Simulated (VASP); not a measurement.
OSZICAR of a VASP run on ZnSe (zinc blende):

**OSZICAR**
```
       N       E                     dE             d eps       ncg     rms          rms(c)
DAV:   1     0.822491903142E+02    0.82249E+02   -0.81757E+03  2470   0.152E+03
DAV:   2    -0.767396258218E+00   -0.83017E+02   -0.79217E+02  2650   0.265E+02
DAV:   3    -0.618709490954E+01   -0.54197E+01   -0.53895E+01  2980   0.683E+01
DAV:   4    -0.623942361588E+01   -0.52329E-01   -0.52316E-01  2745   0.715E+00
DAV:   5    -0.623972383793E+01   -0.30022E-03   -0.30022E-03  2940   0.513E-01    0.481E+00
DAV:   6    -0.594998071626E+01    0.28974E+00   -0.73542E-01  3620   0.291E+01    0.364E+00
DAV:   7    -0.593192533129E+01    0.18055E-01   -0.19975E-01  2685   0.452E+00    0.152E+00
DAV:   8    -0.593197337697E+01   -0.48046E-04   -0.45138E-03  2977   0.709E-01    0.476E-01
DAV:   9    -0.593223379660E+01   -0.26042E-03   -0.12319E-03  2715   0.308E-01    0.734E-02
DAV:  10    -0.593232345887E+01   -0.89662E-04   -0.13874E-04  2815   0.122E-01    0.177E-02
DAV:  11    -0.593233926946E+01   -0.15811E-04   -0.26208E-05  2740   0.421E-02    0.542E-03
DAV:  12    -0.593234059068E+01   -0.13212E-05   -0.31254E-06  2925   0.198E-02    0.413E-03
DAV:  13    -0.593234069027E+01   -0.99590E-07   -0.80170E-07  2640   0.114E-02
   1 F= -.59323407E+01 E0= -.59323407E+01  d E =-.284028E-16
```

Question: Which electronic solver shows in the log?

Answer: It is blocked Davidson (ALGO = Normal, or the opening steps of other solvers). The INCAR had ALGO = Normal.

Question: Can the final energy be trusted as converged?

Answer: The run converged. It stopped with EDIFF = 1E-7, NELM = 100 (PBE GGA, plane waves, VASP's PBE PAW potentials (set 64)).

The compound is ZnSe in the zinc blende structure. This cell was strained or had an atom moved on purpose.
